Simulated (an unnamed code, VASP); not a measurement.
# Cross-check of BAs between VASP and the unnamed code, part 2 of 3

Wanted: the spread between two codes on one cell, functional and k mesh. The cell is taken from a series of runs on this material, whose earlier steps may have relaxed, scaled, displaced or heated it; both programs get it as it stands.

VASP 6.6.1 and the unnamed code.

So far: The starting structure; the unnamed code: zone-centre phonons, LDA.

## 3. VASP: zone-centre phonons, LDA

Level of this step: LDA; plane waves and PAW (B, As) (VASP).

The same cell, functional (in two slightly different forms) and mesh now go to VASP, with its own data sets.

Lines of VASP's logs that name or quote its potential files are left out.

File INCAR:

```
SYSTEM = BAs
PREC = Accurate
ENCUT = 500
EDIFF = 1E-08
NELM = 120
ISMEAR = 0
SIGMA = 0.01
LREAL = .FALSE.
ALGO = Normal
GGA = CA
NBANDS = 24
LORBIT = 11
LWAVE = .FALSE.
LCHARG = .FALSE.
ISIF = 2
IBRION = 8
LEPSILON = .TRUE.
LASPH = .TRUE.
GGA_COMPAT = .FALSE.
EFERMI = MIDGAP
KPAR = 2
```

File POSCAR:

```
BAs
1.0
    4.7318387755      0.0000000000      0.0000000000
    0.0000000000      4.7318387755      0.0000000000
    0.0000000000      0.0000000000      4.7318387755
B As
4 4
Direct
    0.0000000000      0.0000000000      0.0000000000
    0.5000000000      0.5000000000      0.0000000000
    0.5000000000      0.0000000000      0.5000000000
    0.0000000000      0.5000000000      0.5000000000
    0.2500000000      0.2500000000      0.2500000000
    0.7500000000      0.7500000000      0.2500000000
    0.7500000000      0.2500000000      0.7500000000
    0.2500000000      0.7500000000      0.7500000000
```

File KPOINTS:

```
Automatic mesh
0
Gamma
6 6 6
0 0 0
```

The projector-augmented-wave data sets are B and As (LDA family, release 64).

Command:

```sh
$ mpirun -np 2 vasp_std
```

What it wrote:

```text
[banner, memory and clock lines left out]
running    2 mpi-ranks, on    1 nodes
 distrk:  each k-point on    1 cores,    2 groups
 distr:  one band on    1 cores,    1 groups

 POSCAR found type information on POSCAR B As
 POSCAR found :  2 types and       8 ions
 LDA part: xc-table for (Slater(with rela. corr.)+CA(PZ))
 , standard interpolation
 POSCAR, INCAR and KPOINTS ok, starting setup
 FFT: planning ... GRIDC
 FFT: planning ... GRID_SOFT
 FFT: planning ... GRID
 WAVECAR not read
 entering main loop
       N       E                     dE             d eps       ncg     rms          rms(c)
DAV:   1     0.963963360782E+02    0.96396E+02   -0.13300E+04   960   0.113E+03
DAV:   2    -0.477121643574E+02   -0.14411E+03   -0.13446E+03  1344   0.188E+02
DAV:   3    -0.547640084271E+02   -0.70518E+01   -0.69972E+01  1224   0.423E+01
DAV:   4    -0.548402922170E+02   -0.76284E-01   -0.76118E-01  1240   0.454E+00
DAV:   5    -0.548414472997E+02   -0.11551E-02   -0.11546E-02  1208   0.494E-01    0.105E+01
DAV:   6    -0.520994454447E+02    0.27420E+01   -0.53413E+00  1112   0.997E+00    0.504E+00
DAV:   7    -0.517589720605E+02    0.34047E+00   -0.85985E-01  1304   0.408E+00    0.172E+00
DAV:   8    -0.517041378238E+02    0.54834E-01   -0.82784E-02  1248   0.141E+00    0.278E-01
DAV:   9    -0.517036307919E+02    0.50703E-03   -0.43082E-03  1232   0.345E-01    0.987E-02
DAV:  10    -0.517036709464E+02   -0.40155E-04   -0.72963E-04  1264   0.110E-01    0.416E-02
DAV:  11    -0.517036587973E+02    0.12149E-04   -0.79912E-05  1184   0.460E-02    0.214E-02
DAV:  12    -0.517036581736E+02    0.62368E-06   -0.52677E-06  1200   0.110E-02    0.107E-03
DAV:  13    -0.517036581829E+02   -0.93005E-08   -0.30967E-07  1232   0.215E-03    0.238E-03
DAV:  14    -0.517036581643E+02    0.18611E-07   -0.44850E-08  1208   0.960E-04    0.435E-04
DAV:  15    -0.517036581635E+02    0.79240E-09   -0.11880E-08   816   0.463E-04
   1 F= -.51703658E+02 E0= -.51703658E+02  d E =0.000000E+00
 Linear response reoptimize wavefunctions to high precision
DAV:   1    -0.517036581637E+02   -0.19486E-09   -0.11562E-09   800   0.206E-04
DAV:   2    -0.517036581637E+02    0.50477E-10   -0.13379E-10   736   0.547E-05
 Linear response G [H, r] |phi>, progress :
  Direction:   1
       N       E                     dE             d eps       ncg     rms
RMM:   1    -0.193031776894E+03   -0.19303E+03   -0.36781E+02  2279   0.738E+01
RMM:   2    -0.122890758903E+03    0.70141E+02   -0.17873E+01  1610   0.197E+01
RMM:   3    -0.123024726799E+03   -0.13397E+00   -0.28732E-01  1690   0.219E+00
RMM:   4    -0.123029454349E+03   -0.47276E-02   -0.52632E-03  1745   0.288E-01
RMM:   5    -0.123029532338E+03   -0.77989E-04   -0.27723E-04  1744   0.487E-02
RMM:   6    -0.123029537156E+03   -0.48182E-05   -0.31168E-05  1770   0.107E-02
RMM:   7    -0.123029537345E+03   -0.18875E-06   -0.21347E-05  1749   0.502E-03
RMM:   8    -0.123029537326E+03    0.19502E-07    0.20361E-06  1621   0.398E-03
RMM:   9    -0.123029537475E+03   -0.14966E-06   -0.17446E-05  1460   0.383E-03
RMM:  10    -0.123029537579E+03   -0.10363E-06    0.53767E-07  1273   0.379E-03
RMM:  11    -0.123029537650E+03   -0.71555E-07   -0.83298E-05  1265   0.380E-03
 Linear response G [H, r] |phi>, progress :
  Direction:   2
       N       E                     dE             d eps       ncg     rms
RMM:   1    -0.186531165563E+03   -0.18653E+03   -0.23988E+02  2242   0.752E+01
RMM:   2    -0.140680064317E+03    0.45851E+02   -0.15362E+01  1644   0.188E+01
RMM:   3    -0.140774237779E+03   -0.94173E-01   -0.29607E-01  1691   0.209E+00
RMM:   4    -0.140774749934E+03   -0.51216E-03   -0.14067E-02  1769   0.295E-01
RMM:   5    -0.140774205230E+03    0.54470E-03   -0.29008E-03  1751   0.530E-02
RMM:   6    -0.140774000829E+03    0.20440E-03   -0.46661E-04  1789   0.115E-02
RMM:   7    -0.140773957783E+03    0.43046E-04    0.26497E-04  1783   0.461E-03
RMM:   8    -0.140773951996E+03    0.57870E-05    0.28096E-05  1676   0.326E-03
RMM:   9    -0.140773950844E+03    0.11523E-05   -0.70232E-05  1536   0.306E-03
RMM:  10    -0.140773951441E+03   -0.59716E-06    0.30136E-05  1341   0.300E-03
RMM:  11    -0.140773951528E+03   -0.87028E-07   -0.16768E-04  1269   0.300E-03
 Linear response G [H, r] |phi>, progress :
  Direction:   3
       N       E                     dE             d eps       ncg     rms
RMM:   1    -0.178702292537E+03   -0.17870E+03    0.12296E+01  2220   0.785E+01
RMM:   2    -0.124563358465E+03    0.54139E+02   -0.21185E+01  1619   0.208E+01
RMM:   3    -0.124608509585E+03   -0.45151E-01   -0.53308E-01  1653   0.246E+00
RMM:   4    -0.124608810111E+03   -0.30053E-03   -0.10495E-02  1744   0.362E-01
RMM:   5    -0.124608832515E+03   -0.22404E-04    0.11159E-03  1732   0.661E-02
RMM:   6    -0.124608995959E+03   -0.16344E-03    0.24865E-04  1763   0.137E-02
RMM:   7    -0.124609017001E+03   -0.21042E-04    0.62116E-05  1723   0.478E-03
[...]
RMM:   7    -0.230651386760E+01   -0.12149E-08   -0.11400E-07  1164   0.387E-04
RMM:   8    -0.230651386661E+01    0.98960E-09   -0.11166E-07  1113   0.335E-04
RMM:   9    -0.230651386805E+01   -0.14383E-08   -0.59873E-07  1048   0.324E-04
RMM:  10    -0.230651386918E+01   -0.11272E-08   -0.48803E-07  1011   0.323E-04
RMM:  11    -0.230651386961E+01   -0.42866E-09   -0.67250E-08   974   0.323E-04
[...]
RMM:   6    -0.269222909194E+01   -0.46464E-03   -0.54251E-05  4462   0.193E-02    0.758E-03
RMM:   7    -0.269222692616E+01    0.21658E-05   -0.42993E-06  4485   0.546E-03    0.141E-03
RMM:   8    -0.269238311372E+01   -0.15619E-03   -0.15925E-06  4566   0.181E-03    0.438E-04
RMM:   9    -0.269235118343E+01    0.31930E-04   -0.88560E-07  4564   0.610E-04    0.405E-05
RMM:  10    -0.269235286180E+01   -0.16784E-05   -0.52987E-08  3441   0.271E-04    0.147E-05
RMM:  11    -0.269235231703E+01    0.54478E-06   -0.19802E-08  2722   0.244E-04    0.343E-06
 change of polarisation eV/A/(eV/A) component  1 :     5.080    -1.120    -0.283
 dielectric tensor                  component  1 :     9.676    -1.913    -0.483
 Linear response to external field, progress :
  Direction:   2
       N       E                     dE             d eps       ncg     rms          rms(c)
RMM:   1    -0.260780322519E+01   -0.26078E+01   -0.11813E+01  4564   0.494E+00
RMM:   2    -0.266379496118E+01   -0.55992E-01   -0.58811E-02  4164   0.749E-01    0.247E+00
RMM:   3    -0.260237143230E+01    0.61424E-01   -0.46400E-02  4143   0.883E-01    0.142E+00
RMM:   4    -0.268101742203E+01   -0.78646E-01   -0.62489E-02  4191   0.104E+00    0.142E-01
RMM:   5    -0.269177249721E+01   -0.10755E-01   -0.12380E-03  4339   0.161E-01    0.135E-02
RMM:   6    -0.269222147771E+01   -0.44898E-03   -0.33461E-05  4460   0.192E-02    0.755E-03
RMM:   7    -0.269222818690E+01   -0.67092E-05   -0.24016E-06  4493   0.545E-03    0.138E-03
RMM:   8    -0.269238267895E+01   -0.15449E-03   -0.18216E-06  4564   0.180E-03    0.449E-04
RMM:   9    -0.269235151218E+01    0.31167E-04   -0.10620E-06  4566   0.602E-04    0.429E-05
RMM:  10    -0.269235153731E+01   -0.25134E-07   -0.12415E-06  3427   0.270E-04    0.186E-05
RMM:  11    -0.269235047401E+01    0.10633E-05   -0.70667E-07  2811   0.249E-04    0.481E-06
 change of polarisation eV/A/(eV/A) component  2 :    -0.412     5.080    -0.900
 dielectric tensor                  component  2 :    -0.704     9.676    -1.536
 Linear response to external field, progress :
  Direction:   3
       N       E                     dE             d eps       ncg     rms          rms(c)
RMM:   1    -0.260818511608E+01   -0.26082E+01   -0.11817E+01  4553   0.493E+00
RMM:   2    -0.266388788085E+01   -0.55703E-01   -0.56917E-02  4145   0.739E-01    0.247E+00
RMM:   3    -0.260238121789E+01    0.61507E-01   -0.46469E-02  4145   0.883E-01    0.142E+00
RMM:   4    -0.268098330623E+01   -0.78602E-01   -0.62600E-02  4203   0.103E+00    0.143E-01
RMM:   5    -0.269176574492E+01   -0.10782E-01   -0.12368E-03  4319   0.160E-01    0.136E-02
RMM:   6    -0.269221905896E+01   -0.45331E-03   -0.37125E-05  4453   0.191E-02    0.751E-03
RMM:   7    -0.269223411433E+01   -0.15055E-04   -0.28676E-06  4482   0.537E-03    0.132E-03
RMM:   8    -0.269238354867E+01   -0.14943E-03   -0.15892E-06  4550   0.173E-03    0.446E-04
RMM:   9    -0.269235005190E+01    0.33497E-04   -0.62809E-07  4560   0.617E-04    0.440E-05
RMM:  10    -0.269235204865E+01   -0.19968E-05   -0.70898E-07  3481   0.270E-04    0.133E-05
RMM:  11    -0.269235168487E+01    0.36378E-06   -0.91286E-07  2685   0.243E-04    0.190E-06
 change of polarisation eV/A/(eV/A) component  3 :     0.030    -1.255     5.080
 dielectric tensor                  component  3 :     0.051    -2.143     9.676
 Linear response DOF=           2
 Linear response progress:
  Degree of freedom:   1/  2
       N       E                     dE             d eps       ncg     rms          rms(c)
RMM:   1    -0.487291411874E-01   -0.48729E-01    0.17065E-02  6170   0.101E+00
RMM:   2    -0.442469598546E-01    0.44822E-02   -0.26518E-03  4296   0.261E-01    0.118E-01
RMM:   3    -0.442612805661E-01   -0.14321E-04   -0.47682E-04  4366   0.820E-02    0.612E-02
RMM:   4    -0.445283156611E-01   -0.26704E-03   -0.30848E-04  4283   0.634E-02    0.104E-02
RMM:   5    -0.445155841579E-01    0.12732E-04   -0.13836E-05  4583   0.124E-02    0.264E-03
RMM:   6    -0.445227158576E-01   -0.71317E-05   -0.13206E-06  4556   0.283E-03    0.117E-03
RMM:   7    -0.445163427722E-01    0.63731E-05    0.28278E-07  4666   0.105E-03    0.143E-04
RMM:   8    -0.445169703487E-01   -0.62758E-06    0.35168E-07  4706   0.268E-04    0.971E-05
RMM:   9    -0.445163287865E-01    0.64156E-06    0.29507E-07  4739   0.133E-04    0.153E-05
RMM:  10    -0.445163943880E-01   -0.65601E-07    0.50711E-07  4811   0.655E-05    0.465E-06
RMM:  11    -0.445163806790E-01    0.13709E-07    0.22566E-07  4918   0.550E-05    0.209E-06
RMM:  12    -0.445163870097E-01   -0.63307E-08    0.22043E-07  4419   0.519E-05    0.386E-07
RMM:  13    -0.445163881065E-01   -0.10968E-08    0.96195E-08  3682   0.509E-05    0.149E-07
 first order change of Fermi-energy   0.64052E-02
 force on displaced ion       1 direction 1 : -17.635   0.000  -0.000
 Born effective charge ion    1 direction 1 :  -0.584   0.000   0.000
 Linear response progress:
  Degree of freedom:   2/  2
       N       E                     dE             d eps       ncg     rms          rms(c)
RMM:   1    -0.539264087829E-01   -0.53926E-01    0.57099E-02  6326   0.116E+00
RMM:   2    -0.485556178878E-01    0.53708E-02   -0.40944E-03  4314   0.295E-01    0.102E-01
RMM:   3    -0.483167656551E-01    0.23885E-03   -0.29299E-04  4490   0.606E-02    0.557E-02
RMM:   4    -0.482507287286E-01    0.66037E-04   -0.95580E-06  4562   0.347E-02    0.145E-02
RMM:   5    -0.482512620209E-01   -0.53329E-06    0.12018E-05  4790   0.915E-03    0.249E-03
RMM:   6    -0.482538294796E-01   -0.25675E-05    0.72995E-06  4769   0.247E-03    0.756E-04
RMM:   7    -0.482529680746E-01    0.86140E-06    0.43048E-06  4846   0.971E-04    0.208E-04
RMM:   8    -0.482529123641E-01    0.55711E-07    0.68847E-06  4877   0.261E-04    0.491E-05
RMM:   9    -0.482528523692E-01    0.59995E-07    0.78675E-06  4928   0.112E-04    0.133E-05
RMM:  10    -0.482527844544E-01    0.67915E-07    0.80212E-06  4997   0.774E-05    0.283E-06
RMM:  11    -0.482527827376E-01    0.17168E-08    0.77062E-06  4898   0.674E-05    0.110E-06
RMM:  12    -0.482528152503E-01   -0.32513E-07    0.74259E-06  4445   0.652E-05    0.338E-07
RMM:  13    -0.482528340275E-01   -0.18777E-07    0.72651E-06  3748   0.644E-05    0.968E-08
 first order change of Fermi-energy  -0.64030E-02
 force on displaced ion       5 direction 1 : -20.710  -0.000  -0.000
 Born effective charge ion    5 direction 1 :   0.576   0.000   0.000
 Born effective charges drift removed
 Linear response finished
```

[end of part 2 of 3]

[Lines on the potential files, build, host, timing and source positions are cut from VASP's logs without a mark.]

[Logs are printed without paths, hosts, clocks, repeated set-up lines and the standing remarks that a program may print on its own settings, such as how far it seeks lower states.]

[Hosts, paths, dates, database ids (printed as entryN), source tags and the programs' standing remarks are cut or masked in the printed files.]

[VASP runs that did not converge can be left out without a line of their own.]
